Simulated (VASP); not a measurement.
Consider the following.

```
CELL_PARAMETERS angstrom
      0.00000     2.99582     2.99582
      2.99582     0.00000     2.99582
      2.99582     2.99582     0.00000
ATOMIC_POSITIONS crystal
  Mg 0.00000 0.00000 0.00000
  Se 0.25000 0.25000 0.25000
```

Method: PBE GGA, VASP's PBE PAW potentials (set 64) (plane waves; VASP). Numerical set-up: 400 eV cut-off, Gaussian smearing of 0.050 eV, potentials Mg Se.

**Question.** Give the energies of bands 2 to 7 at the high-symmetry points, in eV from the valence-band maximum.

**Answer.** 
```json
[
 {"band": "2", "Γ": "0.00", "X": "-2.87", "U": "-2.58", "L": "-3.12", "W": "-2.43"},
 {"band": "3", "Γ": "0.00", "X": "-1.08", "U": "-1.87", "L": "-0.36", "W": "-1.81"},
 {"band": "4", "Γ": "0.00", "X": "-1.08", "U": "-0.85", "L": "-0.36", "W": "-1.35"},
 {"band": "5", "Γ": "2.54", "X": "3.46", "U": "4.31", "L": "4.15", "W": "5.19"},
 {"band": "6", "Γ": "7.06", "X": "4.86", "U": "6.30", "L": "6.90", "W": "6.99"},
 {"band": "7", "Γ": "7.06", "X": "10.51", "U": "8.95", "L": "6.90", "W": "7.45"}
]
```

The gap is direct, 2.54 eV, from the valence maximum at Γ to the conduction minimum at Γ.

The structure comes from a computed database's MgSe entry (F-43m); how it stands against other phases isn't given here. It was relaxed first.
